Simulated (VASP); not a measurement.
# InCNF₂: screened Coulomb integrals of an active space by constrained RPA

InCNF₂, molecule in box, 5 atoms in the cell. PBE, constrained RPA for the effective Coulomb interaction; PAW potentials N_GW, C_GW, In_d_GW, F_GW (PBE set).

Room added around the molecule (Å): 8; Target states: HOMO-1 to LUMO+1; Empty bands asked for: 434; Cutoff of the response function (eV): 80.

## Input

INCAR.step1:
```
ENCUT = 490 ; PREC = Accurate
ISMEAR = -1 ; SIGMA = 0.02
LASPH = True ; EDIFF = 1E-7
GGA = PE ; ALGO = Normal
NELM = 150 ; LWAVE = True
LCHARG = False
```

INCAR.step2, as INCAR.step1 but for:
```
- NELM = 150
+ NELM = 40
+ NELMIN = 12
+ NBANDS = 452
+ LOPTICS = True
```

INCAR.step3:
```
SYSTEM = InCNF2
ENCUT = 490 ; PREC = Accurate
ISMEAR = -1 ; SIGMA = 0.02
LASPH = .TRUE. ; GGA = PE
ALGO = CRPA ; NBANDS = 452
ENCUTGW = 80 ; PRECFOCK = Fast
LOCALIZED_BASIS = BLOCH ; LWAVE = .FALSE.
LCHARG = .FALSE. ; NCRPA_BANDS = 17 18 19 20
NTARGET_STATES = 17 18 19 20
```

KPOINTS:
```
k-points
0
Gamma
  1 1 1
```

POSCAR:
```
InCNF2
1.0
   11.1700000000      0.0000000000      0.0000000000
    0.0000000000     11.7800000000      0.0000000000
    0.0000000000      0.0000000000     10.9700000000
N C In F
1 1 1 2
Direct
    0.6419024100      0.3394057700      0.6351458500
    0.5905953500      0.3989898200      0.5703327300
    0.4983034900      0.5061714700      0.4537511400
    0.3580975900      0.4614261500      0.3648541500
    0.5440599800      0.6605942300      0.4233591600
```

Commands (each step's output is kept before the next begins):
```
cat potpaw_PBE.64/N_GW/POTCAR potpaw_PBE.64/C_GW/POTCAR potpaw_PBE.64/In_d_GW/POTCAR potpaw_PBE.64/F_GW/POTCAR > POTCAR
cp INCAR.step1 INCAR
mpirun -np 4 vasp_std > vasp.out
cp INCAR.step2 INCAR
mpirun -np 4 vasp_std > vasp.out
cp INCAR.step3 INCAR
mpirun -np 4 vasp_std > vasp.out
```

## Result

- Screened Coulomb integral, mean over all pairs of target states (eV): 6.46
- Bare Coulomb integral, mean over all pairs (eV): 7.56
- Screened exchange between different states, mean (eV): 0.33
- Bare exchange between different states, mean (eV): 0.57

Target levels:

| Band | Energy (eV) | Occupation |
|---|---|---|
| 17 | -8.89 | 1.00 |
| 18 | -8.59 | 1.00 |
| 19 | -3.42 | 0.00 |
| 20 | -2.99 | 0.00 |

Screened density-density integrals (eV):

| Band | 17 | 18 | 19 | 20 |
|---|---|---|---|---|
| 17 | 8.28 | 6.47 | 6.56 | 5.76 |
| 18 | 6.47 | 7.47 | 6.05 | 5.99 |
| 19 | 6.56 | 6.05 | 6.77 | 6.27 |
| 20 | 5.76 | 5.99 | 6.27 | 6.60 |

Screened exchange integrals (eV):

| Band | 17 | 18 | 19 | 20 |
|---|---|---|---|---|
| 17 | 8.28 | 0.68 | 0.28 | 0.05 |
| 18 | 0.68 | 7.47 | 0.29 | 0.16 |
| 19 | 0.28 | 0.29 | 6.77 | 0.55 |
| 20 | 0.05 | 0.16 | 0.55 | 6.60 |

Bare density-density integrals (eV):

| Band | 17 | 18 | 19 | 20 |
|---|---|---|---|---|
| 17 | 11.31 | 7.98 | 7.67 | 6.14 |
| 18 | 7.98 | 9.75 | 6.60 | 6.65 |
| 19 | 7.67 | 6.60 | 8.06 | 7.13 |
| 20 | 6.14 | 6.65 | 7.13 | 7.52 |

Limits: another level lies only 0.08 eV from the targets, so small changes of the settings can swap it in.

VASP 6.6.1 took 442 s on 4 cores (Intel Xeon Platinum 8488C (Sapphire Rapids)), a shared host.
